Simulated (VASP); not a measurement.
Computed with RPA correlation on PBE orbitals, VASP's PBE PAW potentials (set 64) (plane waves; VASP).

VASP ran on this input.

**POSCAR**
```
MgO
1.0
  0.0000000000   2.1050000000   2.1050000000
  2.1050000000   0.0000000000   2.1050000000
  2.1050000000   2.1050000000   0.0000000000
Mg O
1 1
Cartesian
  0.0000000000   0.0000000000   0.0000000000
  2.1050000000   2.1050000000   2.1050000000
```

INCAR:
```
SYSTEM=MgO
PREC=Normal; ENCUT=500; LREAL=F
LASPH=T; NBANDS=489
ALGO=ACFDT
ISMEAR=0; SIGMA=0.01
GGA=PE
LWAVE=F; LCHARG=F
NOMEGA=12; ENCUTGW=300
```

### KPOINTS
```
Automatic mesh
0
Gamma
6 6 6
0 0 0
```

POTCAR, in this order: Mg_sv_GW O_GW_new (PBE.64 set). Program: vasp_std. Read from the step before: WAVECAR, WAVEDER.

The run wrote:

File OUTCAR:
```
 ion  position               nearest neighbor table
   1  0.000  0.000  0.000-   2 2.10   2 2.10   2 2.10   2 2.10   2 2.10   2 2.10
   2  0.500  0.500  0.500-   1 2.10   1 2.10   1 2.10   1 2.10   1 2.10   1 2.10
  LATTYP: Found a face centered cubic cell.
 ALAT       =     4.2100000000
 Subroutine PRICEL returns:
 Original cell was already a primitive cell.
 Subroutine GETGRP returns: Found 48 space group operations
The static configuration has the point symmetry O_h .
The dynamic configuration has the point symmetry O_h .
 Subroutine INISYM returns: Found 48 space group operations
 Subroutine IBZKPT returns following result:
 Found     16 irreducible k-points:

 Following reciprocal coordinates:
            Coordinates               Weight
  0.000000  0.000000  0.000000      1.000000
  0.166667  0.000000  0.000000      8.000000
  0.333333  0.000000  0.000000      8.000000
  0.500000  0.000000  0.000000      4.000000
  0.166667  0.166667  0.000000      6.000000
  0.333333  0.166667  0.000000     24.000000
  0.500000  0.166667  0.000000     24.000000
 -0.333333  0.166667  0.000000     24.000000
 -0.166667  0.166667  0.000000     12.000000
...
```

**OSZICAR**
```
energies w=
    0.000    1.031    0.000    3.310    0.000    6.299    0.000   10.688
    0.000   17.564    0.000   28.735    0.000   47.322    0.000   78.897
    0.000  133.886    0.000  233.834    0.000  435.381    0.000 1002.985
NQ=   1    0.0000    0.0000    0.0000,
 performed       9716000 updates of chi_q(r,r)
NQ=   2    0.1667    0.0000    0.0000,
 performed      19432000 updates of chi_q(r,r)
NQ=   3    0.3333    0.0000    0.0000,
 performed      29148000 updates of chi_q(r,r)
NQ=   4    0.5000    0.0000    0.0000,
 performed      38864000 updates of chi_q(r,r)
NQ=   5    0.1667    0.1667    0.0000,
 performed      48580000 updates of chi_q(r,r)
NQ=   6    0.3333    0.1667    0.0000,
 performed      58296000 updates of chi_q(r,r)
NQ=   7    0.5000    0.1667    0.0000,
 performed      68012000 updates of chi_q(r,r)
NQ=   8   -0.3333    0.1667    0.0000,
 performed      77728000 updates of chi_q(r,r)
NQ=   9   -0.1667    0.1667    0.0000,
 performed      87444000 updates of chi_q(r,r)
NQ=  10    0.3333    0.3333    0.0000,
 performed      97160000 updates of chi_q(r,r)
NQ=  11    0.5000    0.3333    0.0000,
 performed     106876000 updates of chi_q(r,r)
NQ=  12   -0.3333    0.3333    0.0000,
 performed     116592000 updates of chi_q(r,r)
NQ=  13    0.5000    0.5000    0.0000,
 performed     126308000 updates of chi_q(r,r)
NQ=  14    0.5000    0.3333    0.1667,
 performed     136024000 updates of chi_q(r,r)
NQ=  15   -0.3333    0.3333    0.1667,
 performed     145740000 updates of chi_q(r,r)
NQ=  16   -0.3333    0.5000    0.1667,
 performed     155456000 updates of chi_q(r,r)
```

OUTCAR:
```


      cutoff energy     smooth cutoff   RPA   correlation   Hartree contr. to MP2
---------------------------------------------------------------------------------
            300.000           240.000      -16.7535662605      -24.5009680627
            285.714           228.571      -16.4957298814      -24.1735542370
            272.109           217.687      -16.2264063066      -23.8309391568
            259.151           207.321      -15.9472384927      -23.4750888675
            246.811           197.449      -15.6585712324      -23.1062341103
            235.058           188.046      -15.3621089499      -22.7262357197
            223.865           179.092      -15.0575004976      -22.3342897424
            213.204           170.564      -14.7477764651      -21.9339615701
  linear regression
  converged value                          -19.7139400539      -28.2925397052
```
(Selected blocks of OUTCAR.)

The mesh is coarse, so the correlation energy is not converged in k-points.

The compound is MgO in the rock salt structure. The cell was not relaxed at this level. The k-mesh is coarse (spacing up to 0.43 per Å, 2π included), so the numbers may not be converged in it.
